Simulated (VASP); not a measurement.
# Sn3Bi (Fm-3m) in VASP: single point with PBEsol+D3(BJ)

Aim: the single point of Sn3Bi with PBEsol+D3(BJ).

Everything below comes from runs of VASP 6.6.1. Logs are shortened: lines on timing, memory, paths and dates and some standing lists are left out, and cuts for length are marked.

### Step 1. The cell of the first run

The structure is cubic, space group Fm-3m (No. 225). Conventional cell: a = 7.700 Å, b = 7.700 Å, c = 7.700 Å, α = 90.00°, β = 90.00°, γ = 90.00°. Within 4.4 Å of Bi (site symmetry m-3m) lie 14 Sn at 3.33 to 3.85 Å. Sn (site symmetry m-3m) has 8 Sn at 3.33 Å and 6 Bi at 3.85 Å within 4.4 Å. Sn (site symmetry -43m) has 4 Bi at 3.33 Å and 10 Sn at 3.33 to 3.85 Å within 4.4 Å.

### Step 2. Single point, PBEsol+D3(BJ)

INCAR

```
SYSTEM = Sn3Bi
ALGO = Normal
EDIFF = 1E-6
ENCUT = 500
GGA = PS
GGA_COMPAT = .FALSE.
ISIF = 2
ISMEAR = 1
IVDW = 12
LASPH = .TRUE.
LCHARG = .FALSE.
LREAL = .FALSE.
LWAVE = .FALSE.
NBANDS = 36
NELM = 120
PREC = Accurate
SIGMA = 0.1
```

KPOINTS

```
k-points
0
G
  4 4 4
  0 0 0
```

POSCAR

```
Sn3Bi
1.0
    0.0000000000      3.8500000000      3.8500000000
    3.8500000000      0.0000000000      3.8500000000
    3.8500000000      3.8500000000      0.0000000000
Bi Sn
1 3
Direct
    0.0000000000      0.0000000000      0.0000000000
    0.5000000000      0.5000000000      0.5000000000
    0.2500000000      0.2500000000      0.2500000000
    0.7500000000      0.7500000000      0.7500000000
```

Potentials or basis: VASP PAW PBE potentials, release 64 (Bi_d, Sn_d).

The run is started by

```sh
> cat potpaw_PBE.64/Bi_d/POTCAR potpaw_PBE.64/Sn_d/POTCAR > POTCAR
> mpirun -np 1 vasp_std > vasp.out
```

OUTCAR:

```text
SYSTEM = Sn3Bi
   EDIFF = 1E-6
   ENCUT = 500
   GGA = PS
   ISIF = 2
   ISMEAR = 1
   IVDW = 12
   LASPH = .TRUE.
   LREAL = .FALSE.
   NELM = 120
   PREC = Accurate
 IVDW          = 12

 ion  position               nearest neighbor table
   1  0.000  0.000  0.000-   3 3.33   4 3.33   4 3.33   4 3.33   4 3.33   3 3.33   3 3.33   3 3.33

   2  0.500  0.500  0.500-   3 3.33   4 3.33   3 3.33   3 3.33   3 3.33   4 3.33   4 3.33   4 3.33

   3  0.250  0.250  0.250-   1 3.33   2 3.33   1 3.33   1 3.33   1 3.33   2 3.33   2 3.33   2 3.33

   4  0.750  0.750  0.750-   1 3.33   2 3.33   2 3.33   2 3.33   2 3.33   1 3.33   1 3.33   1 3.33

  LATTYP: Found a face centered cubic cell.
 ALAT       =     7.7000000000

  Lattice vectors:

 A1 = (   0.0000000000,   3.8500000000,   3.8500000000)
 A2 = (   3.8500000000,   0.0000000000,   3.8500000000)
 A3 = (   3.8500000000,   3.8500000000,   0.0000000000)

Analysis of symmetry for initial positions (statically):
=====================================================================
 Subroutine PRICEL returns:
 Original cell was already a primitive cell.

 Routine SETGRP: Setting up the symmetry group for a
 face centered cubic supercell.

 Subroutine GETGRP returns: Found 48 space group operations
 (whereof 48 operations were pure point group operations)
 out of a pool of 48 trial point group operations.

The static configuration has the point symmetry O_h .

Analysis of symmetry for dynamics (positions and initial velocities):
=====================================================================
 Subroutine PRICEL returns:
 Original cell was already a primitive cell.

 Routine SETGRP: Setting up the symmetry group for a
 face centered cubic supercell.

 Subroutine GETGRP returns: Found 48 space group operations
 (whereof 48 operations were pure point group operations)
 out of a pool of 48 trial point group operations.

The dynamic configuration has the point symmetry O_h .

 Subroutine INISYM returns: Found 48 space group operations
 (whereof 48 operations are pure point group operations),
 and found     1 'primitive' translations

----------------------------------------------------------------------------------------

                                     Primitive cell

  volume of cell :     114.1333

  direct lattice vectors                    reciprocal lattice vectors
     0.000000000  3.850000000  3.850000000    -0.129870130  0.129870130  0.129870130
     3.850000000  0.000000000  3.850000000     0.129870130 -0.129870130  0.129870130
     3.850000000  3.850000000  0.000000000     0.129870130  0.129870130 -0.129870130

  length of vectors
     5.444722215  5.444722215  5.444722215     0.224941663  0.224941663  0.224941663

  position of ions in fractional coordinates (direct lattice)
     0.000000000  0.000000000  0.000000000
     0.500000000  0.500000000  0.500000000
     0.250000000  0.250000000  0.250000000
     0.750000000  0.750000000  0.750000000

  ion indices of the primitive-cell ions
   primitive index   ion index
                 1           1
                 2           2
                 3           3
                 4           4

----------------------------------------------------------------------------------------

 KPOINTS: k-points

Automatic generation of k-mesh.
 Grid dimensions read from file:
 generate k-points for:    4    4    4

 Generating k-lattice:

  Cartesian coordinates                     Fractional coordinates (reciprocal lattice)
    -0.032467532  0.032467532  0.032467532     0.250000000  0.000000000  0.000000000
     0.032467532 -0.032467532  0.032467532     0.000000000  0.250000000  0.000000000
     0.032467532  0.032467532 -0.032467532     0.000000000  0.000000000  0.250000000

  Length of vectors
     0.056235416  0.056235416  0.056235416

  Shift w.r.t. Gamma in fractional coordinates (k-lattice)
     0.000000000  0.000000000  0.000000000

 Subroutine IBZKPT returns following result:
 ===========================================

 Found      8 irreducible k-points:

 Following reciprocal coordinates:
            Coordinates               Weight
  0.000000  0.000000  0.000000      1.000000
  0.250000  0.000000  0.000000      8.000000
  0.500000  0.000000  0.000000      4.000000
  0.250000  0.250000  0.000000      6.000000
  0.500000  0.250000  0.000000     24.000000
 -0.250000  0.250000  0.000000     12.000000
  0.500000  0.500000  0.000000      3.000000
 -0.250000  0.500000  0.250000      6.000000
   k-points           NKPTS =      8   k-points in BZ     NKDIM =      8   number of bands    NBANDS=     36
   number of dos      NEDOS =    301   number of ions     NIONS =      4
   total plane-waves  NPLWV =  64000
   dimension x,y,z NGX =    40 NGY =   40 NGZ =   40
   dimension x,y,z NGXF=    80 NGYF=   80 NGZF=   80
   ions per type =               1   3
   NGX,Y,Z   is equivalent  to a cutoff of  12.21, 12.21, 12.21 a.u.
   NGXF,Y,Z  is equivalent  to a cutoff of  24.43, 24.43, 24.43 a.u.
 SYSTEM =  Sn3Bi
   PREC   = accura    normal or accurate (medium, high low for compatibility)
   ISTART =      0    job   : 0-new  1-cont  2-samecut
   ICHARG =      2    charge: 1-file 2-atom 10-const
   ISPIN  =      1    spin polarized calculation?
   LNONCOLLINEAR =      F non collinear calculations
   LSORBIT =      F    spin-orbit coupling
   LASPH  =      T    aspherical Exc in radial PAW
   ENCUT  =  500.0 eV  36.75 Ry    6.06 a.u.   9.93  9.93  9.93*2*pi/ulx,y,z
   NELM   =    120;   NELMIN=  2; NELMDL= -5     # of ELM steps
   EDIFF  = 0.1E-05   stopping-criterion for ELM
   LREAL  =      F    real-space projection
[... 7 lines left out ...]
   TEBEG  =    0.0;   TEEND  =   0.0 temperature during run
   PSTRESS=    0.0 pullay stress
   NELECT =      57.0000    total number of electrons
   NUPDOWN=      -1.0000    fix difference up-down
   EMIN   =  10.00;   EMAX   =-10.00  energy-range for DOS
   EFERMI =   0.00;   METHOD = LEGACY
   ISMEAR =     1;   SIGMA  =   0.10  broadening in eV -4-tet -1-fermi 0-gaus
   EFERMI_NEDOS =   21; number of points for ismear=-14 and -15
   IALGO  =     38    algorithm
   IMIX   =      4    mixing-type and parameters
     AMIX     =   0.40;   BMIX     =  1.00
     AMIX_MAG =   1.60;   BMIX_MAG =  1.00
  volume/ion in A,a.u.               =      28.53       192.55
  Fermi-wavevector in a.u.,A,eV,Ry     =   1.298860  2.454490 22.953541  1.687038
  Thomas-Fermi vector in A             =   2.430161
   LORBIT       =      0    0 simple, 1 ext, 2 COOP (PROOUT), +10 PAW based schemes
   GGA     = PS    functional components
   LHFCALC =     F    Hartree Fock is set to
   AEXX    =    0.0000 exact exchange contribution
   IVDW    =    12    specifies the selected vdW correction
   LEPSILON=     F    determine dielectric tensor
   LRPA    =     F    only Hartree local field effects (RPA)
 non-spin polarized calculation
 Methfessel and Paxton  Order N= 1 SIGMA  =   0.10
  energy-cutoff  :      500.00
  volume of cell :      114.13
 maximum number of plane-waves:      2914
   NGX = 19   NGY = 19   NGZ = 19

 number of electron      56.9999978 magnetization

 Free energy of the ion-electron system (eV)
  ---------------------------------------------------
  ext. energy  EPLUGINS =         0.00000000
  ---------------------------------------------------
  free energy    TOTEN  =       -16.69312808 eV

  energy without entropy =      -16.68643038  energy(sigma->0) =      -16.69089551

 E-fermi :   7.9056     XC(G=0): -10.4303

 val. band max:        7.8803177791   @ k =   0.5000   0.0000   0.0000
 cond. band min:       7.9432196790   @ k =   0.2500   0.0000   0.0000
 fundamental gap:      0.0629018999
 Fermi energy:         7.9055572137

 k-point     1 :       0.0000    0.0000    0.0000
  band No.  band energies     occupation
      1     -15.0729      2.00000
      2     -15.0729      2.00000
      3     -15.0729      2.00000
      4     -15.0627      2.00000
      5     -15.0627      2.00000
      6     -13.7577      2.00000
[... 28 lines left out ...]
     35      11.4803      0.00000
     36      14.8135      0.00000

 k-point     2 :       0.2500    0.0000    0.0000
  band No.  band energies     occupation
      1     -15.0732      2.00000
      2     -15.0732      2.00000
      3     -15.0725      2.00000
      4     -15.0616      2.00000
      5     -15.0616      2.00000
      6     -13.7682      2.00000
[... 28 lines left out ...]
     35      13.1089      0.00000
     36      13.1089      0.00000

 k-point     3 :       0.5000    0.0000    0.0000
  band No.  band energies     occupation
      1     -15.0735      2.00000
      2     -15.0735      2.00000
      3     -15.0721      2.00000
      4     -15.0605      2.00000
      5     -15.0605      2.00000
      6     -13.7765      2.00000
[... 28 lines left out ...]
     35      12.2842      0.00000
     36      12.7482      0.00000

 k-point     4 :       0.2500    0.2500    0.0000
  band No.  band energies     occupation
      1     -15.0733      2.00000
      2     -15.0733      2.00000
      3     -15.0725      2.00000
      4     -15.0616      2.00000
      5     -15.0612      2.00000
      6     -13.7741      2.00000
[... 28 lines left out ...]
     35      12.0837      0.00000
     36      12.7944      0.00000

 k-point     5 :       0.5000    0.2500    0.0000
  band No.  band energies     occupation
      1     -15.0735      2.00000
      2     -15.0732      2.00000
      3     -15.0724      2.00000
      4     -15.0610      2.00000
      5     -15.0601      2.00000
      6     -13.7774      2.00000
[... 28 lines left out ...]
     35      12.2730      0.00000
     36      12.9380      0.00000

 k-point     6 :      -0.2500    0.2500    0.0000
  band No.  band energies     occupation
      1     -15.0734      2.00000
      2     -15.0730      2.00000
      3     -15.0726      2.00000
      4     -15.0609      2.00000
      5     -15.0605      2.00000
      6     -13.7732      2.00000
[... 28 lines left out ...]
     35      12.3189      0.00000
     36      13.5965      0.00000

 k-point     7 :       0.5000    0.5000    0.0000
  band No.  band energies     occupation
      1     -15.0736      2.00000
      2     -15.0736      2.00000
      3     -15.0721      2.00000
      4     -15.0615      2.00000
      5     -15.0598      2.00000
      6     -13.7783      2.00000
[... 28 lines left out ...]
     35      12.6232      0.00000
     36      12.6232      0.00000

 k-point     8 :      -0.2500    0.5000    0.2500
  band No.  band energies     occupation
      1     -15.0736      2.00000
      2     -15.0728      2.00000
      3     -15.0728      2.00000
      4     -15.0610      2.00000
      5     -15.0598      2.00000
      6     -13.7792      2.00000
[... 28 lines left out ...]
     35      11.6780      0.00000
     36      11.6780      0.00000

------------------------ aborting loop because EDIFF is reached ----------------------------------------

 Edisp (eV)   -1.66598

 E8    (eV) :    -1.1793

  FORCE on cell =-STRESS in cart. coord.  units (eV):
  Direction    XX          YY          ZZ          XY          YZ          ZX
  --------------------------------------------------------------------------------------
  -------------------------------------------------------------------------------------
  Total      -4.25460    -4.25460    -4.25460     0.00000     0.00000    -0.00000
  in kB     -59.72512   -59.72512   -59.72512     0.00000     0.00000    -0.00000
  external pressure =      -59.73 kB  Pullay stress =        0.00 kB

 VOLUME and BASIS-vectors are now :
 -----------------------------------------------------------------------------
  energy-cutoff  :      500.00
  volume of cell :      114.13
      direct lattice vectors                 reciprocal lattice vectors
     0.000000000  3.850000000  3.850000000    -0.129870130  0.129870130  0.129870130
     3.850000000  0.000000000  3.850000000     0.129870130 -0.129870130  0.129870130
     3.850000000  3.850000000  0.000000000     0.129870130  0.129870130 -0.129870130

 POSITION                                       TOTAL-FORCE (eV/Angst)
 -----------------------------------------------------------------------------------
      0.00000      0.00000      0.00000         0.000000      0.000000      0.000000
      3.85000      3.85000      3.85000         0.000000      0.000000      0.000000
      1.92500      1.92500      1.92500        -0.000000     -0.000000     -0.000000
      5.77500      5.77500      5.77500        -0.000000      0.000000     -0.000000
 -----------------------------------------------------------------------------------
    total drift:                               -0.000000      0.000000      0.000000

  FREE ENERGIE OF THE ION-ELECTRON SYSTEM (eV)
  ---------------------------------------------------
  free  energy   TOTEN  =       -18.3591088248 eV

  energy  without entropy=      -18.3524111291  energy(sigma->0) =      -18.35687626
```

Run time: 20 s. Hardware: 1 thread of Intel Xeon Platinum 8375C at 2.90GHz (Ice Lake), shared host; peak memory 0.25 GiB.

Results:

| Item | Value |
| --- | --- |
| Free energy | -18.3591 eV |
| Pressure | -6.0 GPa |
| Band gap on the k mesh | zero (an odd number of electrons rules out a gap without spin polarisation) |
| Dispersion energy per atom | -0.416 eV |

Caveat: three body term missing; the cell stands under tension; the PAW data sets were made with another functional, which shifts forces and pressure a little; spin-orbit coupling is left out, which moves the levels of the heavy elements.

The gap in the log of VASP goes by the Fermi energy; the results here count the filled bands.